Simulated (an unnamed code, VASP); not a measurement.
# PbCF2: VASP beside the unnamed code

```
C Pb F
1.0
     3.97271    0.00000    0.00000
    -1.98635    3.44047    0.00000
     0.00000    0.00000   32.00000
C Pb F
1 1 2
Cartesian
  0.0000 2.2936 16.3187
  1.9864 1.1468 15.6520
  0.0000 2.2936 17.7043
  1.9864 1.1468 13.6250
```

The cell was built by a generator and needn't be a form met in nature.

Alike in both runs: functional PBE; dispersion D3(BJ); k mesh 12 × 12 × 1; occupations gaussian, width 0.1 eV; no spin polarisation.

The unnamed code relaxed the structure, and its values are those at the end. VASP's run is a single point on that final structure, the one shown.

|  | VASP | unnamed code |
| --- | --- | --- |
| version | VASP 6.6.1 | unnamed code |
| potentials or method | VASP PAW PBE potentials, release 64 (C, Pb_d, F) | scalar-relativistic, plane waves, PAW |
| plane-wave cutoff (eV) | 520 | 420 |
| valence electrons in the cell | 32 | 32 |

|  | VASP | unnamed code | unnamed code less VASP |
| --- | --- | --- | --- |
| gap on the k mesh at the Fermi level (eV) | none | none | - |
| rms of the force components (eV/Å) | 0.145 | 0.000 | -0.1442 |
| work function, face that differs most (eV) | 8.51 | 8.54 | +0.029 |

A gap of «none» marks a metal or a gap that the smearing closes. One of these differences is far larger than is usual between the two programs; its cause wasn't traced.

The runs have no spin-orbit coupling, so splittings on Pb are missing.
